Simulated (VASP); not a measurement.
All values below come from PBEsol GGA, VASP's PBE PAW potentials (set 64) (plane waves; VASP).

Input for VASP

File KPOINTS:
```
Automatic mesh
0
Gamma
7 7 7
0 0 0
```

POSCAR:
```
Li2S
1
    0.0000000000     2.8552141694     2.8552141694
    2.8552141694     0.0000000000     2.8552141694
    2.8552141694     2.8552141694     0.0000000000
Li S
2 1
Direct
  0.2500000000   0.2500000000   0.2500000000
  0.7500000000   0.7500000000   0.7500000000
  0.0000000000   0.0000000000   0.0000000000
```

### INCAR
```
ALGO=Normal
EDIFF=1E-7
ENCUT=520
GGA=PS
ISIF=2
ISMEAR=0
LASPH=T
LCHARG=F
LREAL=F
LWAVE=F
NELM=100
PREC=Accurate
SIGMA=0.05
SYSTEM=Li2S
```

POTCAR, in this order: Li_sv S (PBE.64 set). Program: vasp_std.

The run wrote:

File OSZICAR:
```
       N       E                     dE             d eps       ncg     rms          rms(c)
DAV:   1     0.394124082529E+02    0.39412E+02   -0.57860E+03   400   0.115E+03
DAV:   2    -0.657827675142E+01   -0.45991E+02   -0.44249E+02   504   0.202E+02
DAV:   3    -0.124747174221E+02   -0.58964E+01   -0.58790E+01   722   0.558E+01
DAV:   4    -0.126647761470E+02   -0.19006E+00   -0.18995E+00   586   0.126E+01
DAV:   5    -0.126692944311E+02   -0.45183E-02   -0.45176E-02   602   0.158E+00    0.355E+00
DAV:   6    -0.123899744257E+02    0.27932E+00   -0.60349E-01   436   0.346E+00    0.258E+00
DAV:   7    -0.123672871466E+02    0.22687E-01   -0.16941E-01   544   0.203E+00    0.148E+00
DAV:   8    -0.123717903562E+02   -0.45032E-02   -0.26657E-02   554   0.121E+00    0.469E-01
DAV:   9    -0.123712705657E+02    0.51979E-03   -0.20327E-03   526   0.262E-01    0.206E-01
DAV:  10    -0.123715681402E+02   -0.29757E-03   -0.65245E-04   444   0.175E-01    0.976E-02
DAV:  11    -0.123715659652E+02    0.21750E-05   -0.40844E-05   574   0.551E-02    0.292E-02
DAV:  12    -0.123715676832E+02   -0.17180E-05   -0.58608E-06   472   0.200E-02    0.121E-02
DAV:  13    -0.123715674581E+02    0.22503E-06   -0.65298E-07   568   0.805E-03    0.501E-03
DAV:  14    -0.123715673708E+02    0.87314E-07   -0.11163E-07   342   0.344E-03
   1 F= -.12371567E+02 E0= -.12371567E+02  d E =-.181928E-24
```

File OUTCAR:
```
------------------------ aborting loop because EDIFF is reached ----------------------------------------
  FORCE on cell =-STRESS in cart. coord.  units (eV):
  Direction    XX          YY          ZZ          XY          YZ          ZX
  --------------------------------------------------------------------------------------
  Total       -0.3427944     -0.3427944     -0.3427944     -0.0000000     -0.0000000      0.0000000
  in kB      -11.7977254    -11.7977254    -11.7977254     -0.0000000     -0.0000000      0.0000000
  external PRESSURE =     -11.7977254 kB  Pullay stress =       0.0000000 kB
  volume of cell :       46.55
      direct lattice vectors                 reciprocal lattice vectors
     0.000000000  2.855214169  2.855214169    -0.175118212  0.175118212  0.175118212
     2.855214169  0.000000000  2.855214169     0.175118212 -0.175118212  0.175118212
     2.855214169  2.855214169  0.000000000     0.175118212  0.175118212 -0.175118212
 POSITION                                       TOTAL-FORCE (eV/Angst)
 -----------------------------------------------------------------------------------
      1.42761      1.42761      1.42761         0.000000     -0.000000      0.000000
      4.28282      4.28282      4.28282        -0.000000      0.000000     -0.000000
      0.00000      0.00000      0.00000         0.000000     -0.000000     -0.000000
 -----------------------------------------------------------------------------------
    total drift:                                0.000000     -0.000000      0.000000
  FREE ENERGIE OF THE ION-ELECTRON SYSTEM (eV)
  ---------------------------------------------------
  free  energy   TOTEN  =       -12.3715673708 eV

  energy  without entropy=      -12.3715673708  energy(sigma->0) =      -12.37156737
```
(Selected blocks of OUTCAR.)

**OUTCAR**
```
 val. band max:        1.3737971153   @ k =   0.0000   0.0000   0.0000

 cond. band min:       4.7457592318   @ k =   0.4286   0.4286   0.0000


 Fermi energy:         1.7225767005

 k-point     1 :       0.0000    0.0000    0.0000
  band No.  band energies     occupation
      1     -42.1384      2.00000
      2     -42.0937      2.00000
      3      -9.6272      2.00000
      4       1.3738      2.00000
      5       1.3738      2.00000
      6       1.3738      2.00000
      7       5.4494      0.00000
      8       7.5206      0.00000
      9       7.5206      0.00000
     10       7.5206      0.00000

 k-point     2 :       0.1429    0.0000    0.0000
  band No.  band energies     occupation
      1     -42.1361      2.00000
      2     -42.0959      2.00000
      3      -9.5540      2.00000
      4       0.6149      2.00000
      5       1.2612      2.00000
      6       1.2612      2.00000
      7       5.9919      0.00000
      8       7.8142      0.00000
      9       7.8142      0.00000
     10       7.9680      0.00000

 k-point     3 :       0.2857    0.0000    0.0000
  band No.  band energies     occupation
      1     -42.1295      2.00000
      2     -42.1017      2.00000
      3      -9.3764      2.00000
      4      -0.6254      2.00000
      5       1.0395      2.00000
      6       1.0395      2.00000
      7       6.7565      0.00000
      8       8.0805      0.00000
      9       8.0805      0.00000
     10       8.9081      0.00000

 k-point     4 :       0.4286    0.0000    0.0000
  band No.  band energies     occupation
      1     -42.1202      2.00000
      2     -42.1103      2.00000
      3      -9.2182      2.00000
      4      -1.4214      2.00000
      5       0.8855      2.00000
      6       0.8855      2.00000
      7       7.2743      0.00000
      8       7.8918      0.00000
      9       7.8918      0.00000
     10       9.5020      0.00000

 k-point     5 :       0.1429    0.1429    0.0000
...
```

The compound is Li2S in the antifluorite structure. This cell is one point of a volume scan, at 1.03 of the reference volume.
